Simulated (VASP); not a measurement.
A 71-atom supercell of AlN (wurtzite) holds O on the N site with a neighbouring Al vacancy in charge state -2. It is relaxed twice, with the total moment held at 0 and at 2 μB. Method: PBE GGA, VASP's PBE PAW potentials (set 64) (plane waves; VASP 6.6.1). Numerical set-up: PREC = Normal, LREAL = Auto, ISYM = 0, NELECT = 288.0, EDIFF = 1E-5, 400 eV cut-off, 1×1×1 Γ-centred mesh, Gaussian smearing of 0.050 eV, potentials Al N O.

The cell is charged, with a uniform compensating background. The supercell is sampled at Γ alone, which is coarse: total energies, pressure and levels can be off, energies of defects by several tenths of an eV.

Which spin state lies lower, and by how much?

The state with 0 μB lies lower, by 2.74 eV.

The cell is a supercell with a defect, built from AlN (wurtzite).
